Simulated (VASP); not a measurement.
# TiClO (Pmmn) in VASP: settings compared

The runs below take TiClO through single point, with r2SCAN, r2SCAN+D3(BJ).

All numbers are computed with VASP 6.6.1; they aren't measurements. Logs are shortened: lines on timing, memory, paths and dates and some standing lists are left out, and cuts for length are marked.

## Step 1: The cell of the first run

The structure is orthorhombic, space group Pmmn (No. 59). Conventional cell: a = 2.983 Å, b = 3.442 Å, c = 6.841 Å, α = 90.00°, β = 90.00°, γ = 90.00°. Within 2.4 Å of Ti (site symmetry mm2) lie 4 O at 1.81 to 1.83 Å and 2 Cl at 2.14 Å. Within 2.4 Å of O (site symmetry mm2) lie 4 Ti at 1.81 to 1.83 Å and 4 O at 2.31 Å. Within 2.8 Å of Cl (site symmetry mm2) lie 2 Ti at 2.14 Å and 1 O at 2.57 Å.

## Step 2: Single point, r2SCAN

POSCAR reads:

```
TiClO
1.0
    3.4418620000      0.0000000000      0.0000000000
    0.0000000000      2.9829470000      0.0000000000
    0.0000000000      0.0000000000      6.8413890000
Ti O Cl
2 2 2
Direct
    0.0000000000      0.5000000000      0.1210000000
    0.5000000000      0.0000000000      0.8790000000
    0.0000000000      0.0000000000      0.9700000000
    0.5000000000      0.5000000000      0.0300000000
    0.0000000000      0.0000000000      0.3450000000
    0.5000000000      0.5000000000      0.6550000000
```

INCAR.step1 reads:

```
SYSTEM = TiClO
PREC = Accurate
ENCUT = 520
ISMEAR = -1
SIGMA = 0.1
LREAL = .FALSE.
LASPH = .TRUE.
NELM = 100
NBANDS = 34
GGA = PE
ALGO = Normal
EDIFF = 1E-4
LWAVE = .TRUE.
LCHARG = .FALSE.
```

INCAR.step2 reads:

```
SYSTEM = TiClO
PREC = Accurate
ENCUT = 520
EDIFF = 1E-6
ISMEAR = -1
SIGMA = 0.1
LREAL = .FALSE.
LASPH = .TRUE.
NELM = 100
ALGO = Normal
ISIF = 2
LWAVE = .FALSE.
LCHARG = .TRUE.
METAGGA = R2SCAN
LMIXTAU = .TRUE.
LELF = .TRUE.
LVHAR = .TRUE.
NBANDS = 34
ISTART = 1
```

KPOINTS reads:

```
Automatic mesh
0
G
  5 6 3
  0 0 0
```

Potentials or basis: VASP PAW PBE potentials, release 64 (Ti_sv, O, Cl).

Started as:

```bash
$ cat potpaw_PBE.64/Ti_sv/POTCAR potpaw_PBE.64/O/POTCAR potpaw_PBE.64/Cl/POTCAR > POTCAR
$ cp INCAR.step1 INCAR
$ mpirun -np 1 vasp_std > vasp.out
$ cp INCAR.step2 INCAR
$ mpirun -np 1 vasp_std > vasp.out
```

OUTCAR:

```text
SYSTEM = TiClO
   PREC = Accurate
   ENCUT = 520
   EDIFF = 1E-6
   ISMEAR = -1
   LREAL = .FALSE.
   LASPH = .TRUE.
   NELM = 100
   ISIF = 2
   METAGGA = R2SCAN
   ISTART = 1

 ion  position               nearest neighbor table
   1  0.000  0.500  0.121-   3 1.81   3 1.81   4 1.83   4 1.83   5 2.14   5 2.14   2 2.82   2 2.82
                             2 2.82   2 2.82
   2  0.500  0.000  0.879-   4 1.81   4 1.81   3 1.83   3 1.83   6 2.14   6 2.14   1 2.82   1 2.82
                             1 2.82   1 2.82
   3  0.000  0.000  0.970-   1 1.81   1 1.81   2 1.83   2 1.83
   4  0.500  0.500  0.030-   2 1.81   2 1.81   1 1.83   1 1.83
   5  0.000  0.000  0.345-   1 2.14   1 2.14
   6  0.500  0.500  0.655-   2 2.14   2 2.14

  LATTYP: Found a simple orthorhombic cell.
 ALAT       =     2.9829470000
 B/A-ratio  =     1.1538461796
 C/A-ratio  =     2.2935000186

  Lattice vectors:

 A1 = (   0.0000000000,  -2.9829470000,   0.0000000000)
 A2 = (   3.4418620000,   0.0000000000,   0.0000000000)
 A3 = (   0.0000000000,   0.0000000000,   6.8413890000)

Analysis of symmetry for initial positions (statically):
=====================================================================
 Subroutine PRICEL returns:
 Original cell was already a primitive cell.

 Routine SETGRP: Setting up the symmetry group for a
 simple orthorhombic supercell.

 Subroutine GETGRP returns: Found  8 space group operations
 (whereof  4 operations were pure point group operations)
 out of a pool of  8 trial point group operations.

The static configuration has the point symmetry C_2v.
 The point group associated with its full space group is D_2h.

Analysis of symmetry for dynamics (positions and initial velocities):
=====================================================================
 Subroutine PRICEL returns:
 Original cell was already a primitive cell.

 Routine SETGRP: Setting up the symmetry group for a
 simple orthorhombic supercell.

 Subroutine GETGRP returns: Found  8 space group operations
 (whereof  4 operations were pure point group operations)
 out of a pool of  8 trial point group operations.

The dynamic configuration has the point symmetry C_2v.
 The point group associated with its full space group is D_2h.

 Subroutine INISYM returns: Found  8 space group operations
 (whereof  4 operations are pure point group operations),
 and found     1 'primitive' translations

[... 100 lines left out ...]
   NELM   =    100;   NELMIN=  2; NELMDL=  0     # of ELM steps
   EDIFF  = 0.1E-05   stopping-criterion for ELM
   LREAL  =      F    real-space projection
   EDIFFG = 0.1E-04   stopping-criterion for IOM
   NSW    =      0    number of steps for IOM
   IBRION =     -1    ionic relax: 0-MD 1-quasi-New 2-CG
   NFREE  =      0    steps in history (QN), initial steepest desc. (CG)
   ISIF   =      2    stress and relaxation
   ISYM   =      2    0-nonsym 1-usesym 2-fastsym
   POTIM  = 0.5000    time-step for ionic-motion
   TEBEG  =    0.0;   TEEND  =   0.0 temperature during run
   PSTRESS=    0.0 pullay stress
   NELECT =      50.0000    total number of electrons
   NUPDOWN=      -1.0000    fix difference up-down
   EMIN   =  10.00;   EMAX   =-10.00  energy-range for DOS
   EFERMI =   0.00;   METHOD = LEGACY
   ISMEAR =    -1;   SIGMA  =   0.10  broadening in eV -4-tet -1-fermi 0-gaus
   EFERMI_NEDOS =   21; number of points for ismear=-14 and -15
   IALGO  =     38    algorithm
   IMIX   =      4    mixing-type and parameters
     AMIX     =   0.40;   BMIX     =  1.00
     AMIX_MAG =   1.60;   BMIX_MAG =  1.00
  volume/ion in A,a.u.               =      11.71        79.00
  Fermi-wavevector in a.u.,A,eV,Ry     =   1.461741  2.762290 29.071385  2.136687
  Thomas-Fermi vector in A             =   2.578037
   LORBIT       =      0    0 simple, 1 ext, 2 COOP (PROOUT), +10 PAW based schemes
   METAGGA = R2SCAN    functional components
   LHFCALC =     F    Hartree Fock is set to
   AEXX    =    0.0000 exact exchange contribution
   IVDW    =     0    specifies the selected vdW correction
   LEPSILON=     F    determine dielectric tensor
   LRPA    =     F    only Hartree local field effects (RPA)
 non-spin polarized calculation
  energy-cutoff  :      520.00
  volume of cell :       70.24
 maximum number of plane-waves:      1910
 NGX is ok and might be reduce to    28
   NGX = 13   NGY = 11   NGZ = 25

 number of electron      49.9999984 magnetization

 Free energy of the ion-electron system (eV)
  ---------------------------------------------------
  ext. energy  EPLUGINS =         0.00000000
  ---------------------------------------------------
  free energy    TOTEN  =       -58.99831652 eV

  energy without entropy =      -58.87067337  energy(sigma->0) =      -58.93449494

 E-fermi :  10.5782     XC(G=0): -12.2634

 val. band max:       10.5761228454   @ k =   0.4000   0.1667   0.0000
 cond. band min:      10.5959236484   @ k =   0.4000   0.1667   0.3333
 fundamental gap:      0.0198008029
 Fermi energy:        10.5782054784

 k-point     1 :       0.0000    0.0000    0.0000
  band No.  band energies     occupation
      1     -50.3376      2.00000
      2     -50.1394      2.00000
      3     -26.1916      2.00000
      4     -25.8816      2.00000
      5     -25.8431      2.00000
      6     -25.5183      2.00000
[... 877 lines left out ...]
     33      14.8911      0.00000
     34      14.8911      0.00000

------------------------ aborting loop because EDIFF is reached ----------------------------------------

  FORCE on cell =-STRESS in cart. coord.  units (eV):
  Direction    XX          YY          ZZ          XY          YZ          ZX
  --------------------------------------------------------------------------------------
  -------------------------------------------------------------------------------------
  Total       29.6694149     44.4858078     37.5162382      0.0000000      0.0000000      0.0000000
  in kB      676.7625034   1014.7259995    855.7493761      0.0000000      0.0000000      0.0000000
  external PRESSURE =     849.0792930 kB  Pullay stress =       0.0000000 kB

 VOLUME and BASIS-vectors are now :
 -----------------------------------------------------------------------------
  energy-cutoff  :      520.00
  volume of cell :       70.24
      direct lattice vectors                 reciprocal lattice vectors
     3.441862000  0.000000000  0.000000000     0.290540411  0.000000000  0.000000000
     0.000000000  2.982947000  0.000000000     0.000000000  0.335238943  0.000000000
     0.000000000  0.000000000  6.841389000     0.000000000  0.000000000  0.146169148

 POSITION                                       TOTAL-FORCE (eV/Angst)
 -----------------------------------------------------------------------------------
      0.00000      1.49147      0.82781         0.000000      0.000000      3.294592
      1.72093      0.00000      6.01358         0.000000      0.000000     -3.294592
      0.00000      0.00000      6.63615         0.000000      0.000000     -3.838926
      1.72093      1.49147      0.20524         0.000000      0.000000      3.838926
      0.00000      0.00000      2.36028         0.000000      0.000000      5.055402
      1.72093      1.49147      4.48111         0.000000      0.000000     -5.055402
 -----------------------------------------------------------------------------------
    total drift:                                0.000000      0.000000      0.000000

  FREE ENERGIE OF THE ION-ELECTRON SYSTEM (eV)
  ---------------------------------------------------
  free  energy   TOTEN  =       -58.9983165179 eV

  energy  without entropy=      -58.8706733663  energy(sigma->0) =      -58.93449494
```

OUTCAR.step1:

```text
SYSTEM = TiClO
   PREC = Accurate
   ENCUT = 520
   ISMEAR = -1
   LREAL = .FALSE.
   LASPH = .TRUE.
[... 1127 lines left out ...]
      1.72093      1.49147      0.20524         0.000000      0.000000      3.742902
      0.00000      0.00000      2.36028         0.000000      0.000000      5.004863
      1.72093      1.49147      4.48111         0.000000      0.000000     -5.004863
 -----------------------------------------------------------------------------------
    total drift:                                0.000000      0.000000      0.000000

  FREE ENERGIE OF THE ION-ELECTRON SYSTEM (eV)
  ---------------------------------------------------
  free  energy   TOTEN  =       -36.5356771113 eV

  energy  without entropy=      -36.4047189200  energy(sigma->0) =      -36.47019802
```

Run time: 2.4 min. Hardware: 1 thread of Intel Xeon Platinum 8488C (Sapphire Rapids), shared host; peak memory 0.22 GiB.

What came out:

| Item | Value |
| --- | --- |
| Free energy | -58.9983 eV |
| Pressure | 84.9 GPa |
| Largest force | 5.055 eV/Å |
| Band gap on the k mesh | zero (bands 25 and 26 overlap by 1.16 eV) |

Forces in eV/Å, atoms in the order of the input:
```
Ti   0.000  0.000  3.295
Ti   0.000  0.000 -3.295
O    0.000  0.000 -3.839
O    0.000  0.000  3.839
Cl   0.000  0.000  5.055
Cl   0.000  0.000 -5.055
```

Levels at points of the mesh, in eV from the Fermi level:
| k point | band 21 | band 22 | band 23 | band 24 | band 25 | band 26 | band 27 | band 28 | band 29 | band 30 |
| --- | --- | --- | --- | --- | --- | --- | --- | --- | --- | --- |
| (0.00, 0.00, 0.00) | -5.78 | -5.20 | -5.16 | -4.76 | -0.95 | -0.21 | -0.12 | 0.98 | 2.34 | 2.45 |
| (0.00, 0.50, 0.00) | -6.64 | -6.64 | -5.55 | -5.55 | 0.62 | 0.62 | 0.83 | 0.83 | 1.68 | 1.68 |

Caveat: the k points lie up to 0.37 Å⁻¹ apart, too coarse for converged energies and pressures of a metal; the PAW data sets were made with another functional, which shifts forces and pressure a little; semilocal functionals often make such compounds metallic where correlation or magnetic order opens a gap, which also shifts bond lengths.

## Step 3: Single point, r2SCAN+D3(BJ)

POSCAR is that of step 2.

INCAR.step1 reads:

```
  PREC = Accurate
  ENCUT = 520
  ISMEAR = -1
  SIGMA = 0.1
  LREAL = F
  LASPH = T
  NELM = 60
  NBANDS = 34
  GGA = PE
  ALGO = Normal
  EDIFF = 1E-4
  LWAVE = T
  LCHARG = F
```

INCAR.step2 reads:

```
  PREC = Accurate
  ENCUT = 520
  EDIFF = 1E-6
  ISMEAR = -1
  SIGMA = 0.1
  LREAL = F
  LASPH = T
  NELM = 60
  ALGO = Normal
  ISIF = 2
  LWAVE = F
  LCHARG = T
  METAGGA = R2SCAN
  LMIXTAU = T
  IVDW = 12
  VDW_S6 = 1.0
  VDW_S8 = 0.78981345
  VDW_A1 = 0.49484001
  VDW_A2 = 5.73083694
  LELF = T
  LVHAR = T
  NBANDS = 34
  ISTART = 1
```

KPOINTS reads:

```
Automatic mesh
0
Gamma
  5 6 3
```

Potentials or basis: VASP PAW PBE potentials, release 64 (Ti_sv, O, Cl).

Started as:

```bash
$ cat potpaw_PBE.64/Ti_sv/POTCAR potpaw_PBE.64/O/POTCAR potpaw_PBE.64/Cl/POTCAR > POTCAR
$ cp INCAR.step1 INCAR
$ mpirun -np 1 vasp_std > vasp.out
$ cp INCAR.step2 INCAR
$ mpirun -np 1 vasp_std > vasp.out
```

It took 2.4 min on 1 thread of Intel Xeon Platinum 8488C (Sapphire Rapids), shared host; peak memory 0.23 GiB.

It converged, with:

```
Free energy                : -60.0193 eV
Pressure                   : 82.6 GPa
Largest force              : 5.057 eV/Å
Band gap on the k mesh     : zero (bands 25 and 26 overlap by 1.16 eV)
Dispersion energy per atom : -0.170 eV
```

Forces on the atoms (eV/Å):
```
Ti   0.000  0.000  3.300
Ti   0.000  0.000 -3.300
O    0.000  0.000 -3.838
O    0.000  0.000  3.838
Cl   0.000  0.000  5.057
Cl   0.000  0.000 -5.057
```

Stress tensor (GPa, compression positive):
```
65.36  0.00  0.00
 0.00 99.11  0.00
 0.00  0.00 83.23
```

Levels at points of the mesh, in eV from the Fermi level:
```csv
k point,band 23,band 24,band 25,band 26,band 27,band 28
"(0.00, 0.00, 0.00)",-5.16,-4.76,-0.95,-0.21,-0.12,0.98
"(0.00, 0.50, 0.00)",-5.55,-5.55,0.62,0.62,0.83,0.83
```

Caveat: the k points lie up to 0.37 Å⁻¹ apart, too coarse for converged energies and pressures of a metal; three body term missing; the PAW data sets were made with another functional, which shifts forces and pressure a little; semilocal functionals often make such compounds metallic where correlation or magnetic order opens a gap, which also shifts bond lengths.

## Step 4: Single point, r2SCAN

POSCAR is that of step 3.

INCAR.step1 reads:

```
SYSTEM = TiClO
ALGO = Normal
EDIFF = 1E-4
ENCUT = 520
GGA = PE
ISMEAR = -4
LASPH = .TRUE.
LCHARG = .FALSE.
LREAL = .FALSE.
LWAVE = .TRUE.
NBANDS = 34
NELM = 60
PREC = Accurate
SIGMA = 0.1
```

INCAR.step2 reads:

```
SYSTEM = TiClO
ALGO = Normal
EDIFF = 1E-6
ENCUT = 520
ISIF = 2
ISMEAR = -4
ISTART = 1
LASPH = .TRUE.
LCHARG = .FALSE.
LMIXTAU = .TRUE.
LREAL = .FALSE.
LWAVE = .FALSE.
METAGGA = R2SCAN
NBANDS = 34
NELM = 60
PREC = Accurate
SIGMA = 0.1
```

KPOINTS reads:

```
k-points
0
G
  5 6 3
  0 0 0
```

Started as:

```bash
$ cat potpaw_PBE.64/Ti_sv/POTCAR potpaw_PBE.64/O/POTCAR potpaw_PBE.64/Cl/POTCAR > POTCAR
$ cp INCAR.step1 INCAR
$ mpirun -np 1 vasp_std > vasp.out
$ cp INCAR.step2 INCAR
$ mpirun -np 1 vasp_std > vasp.out
```

Run time: 2.5 min. Hardware: 1 thread of Intel Xeon Platinum 8488C (Sapphire Rapids), shared host; peak memory 0.22 GiB.

The run converged. Its results:

* Free energy: -58.8181 eV
* Pressure: 85.2 GPa
* Largest force: 5.106 eV/Å
* Band gap on the k mesh: zero (bands 25 and 26 overlap by 1.16 eV)

Forces in eV/Å, atoms in the order of the input:
```
Ti   0.000  0.000  3.262
Ti   0.000  0.000 -3.262
O    0.000  0.000 -3.760
O    0.000  0.000  3.760
Cl   0.000  0.000  5.106
Cl   0.000  0.000 -5.106
```

Stress tensor (GPa, compression positive):
```
 67.65   0.00   0.00
  0.00 101.71   0.00
  0.00   0.00  86.17
```

Levels at points of the mesh, in eV from the Fermi level:
| k point | band 23 | band 24 | band 25 | band 26 | band 27 | band 28 |
| --- | --- | --- | --- | --- | --- | --- |
| (0.00, 0.00, 0.00) | -5.16 | -4.77 | -0.94 | -0.21 | -0.12 | 0.99 |
| (0.00, 0.50, 0.00) | -5.56 | -5.56 | 0.63 | 0.63 | 0.85 | 0.85 |

Caveat: the k points lie up to 0.37 Å⁻¹ apart, too coarse for converged energies and pressures of a metal; the PAW data sets were made with another functional, which shifts forces and pressure a little; semilocal functionals often make such compounds metallic where correlation or magnetic order opens a gap, which also shifts bond lengths; tetrahedron occupations give inexact forces and stress in metals.

## Step 5: Summary

```tsv
level	smearing	gap on the mesh (eV)	pressure (GPa)	largest force (eV/Å)
r2SCAN	fermi-dirac 0.1 eV	none	84.9	5.06
r2SCAN+D3(BJ)	fermi-dirac 0.1 eV	none	82.6	5.06
r2SCAN	tetrahedron	none	85.2	5.11
```

Alike in all rows: task single point; potentials or basis VASP PAW PBE potentials, release 64 (Ti_sv, O, Cl); no spin polarisation; cell as given; k mesh 5 × 6 × 3; cutoff (eV) 520.

Caveats: all runs use coarse meshes; the PAW data sets were made with another functional, which shifts forces and pressure a little; semilocal functionals often make such compounds metallic where correlation or magnetic order opens a gap, which also shifts bond lengths; three body term missing (at least some runs); tetrahedron occupations give inexact forces and stress in metals (at least some runs).

Absolute energies hang on the potentials; compare differences alone.
